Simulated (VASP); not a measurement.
```
CELL_PARAMETERS angstrom
      0.00000     2.82375     2.74916
      2.88397     0.00000     2.74916
      2.88397     2.82375     0.00000
ATOMIC_POSITIONS crystal
  Ga 0.00000 0.00000 0.00000
  As 0.24205 0.25795 0.25795
```

Computed with PBE GGA, VASP's PBE PAW potentials (set 64) (plane waves; VASP 6.6.1). Run with 400 eV cut-off, 7×7×7 Γ-centred mesh, Gaussian smearing of 0.050 eV, potentials Ga_d As.

### Question
Give the stress tensor in GPa (positive for a compressed cell).

### Answer

```
 2.51   0.00   0.00
 0.00   4.03  -1.33
 0.00  -1.33   5.39
```
The pressure is its mean diagonal, 3.98 GPa.

The compound is GaAs in the zinc blende structure. The cell was not relaxed at this level, atoms are displaced from their ideal sites.
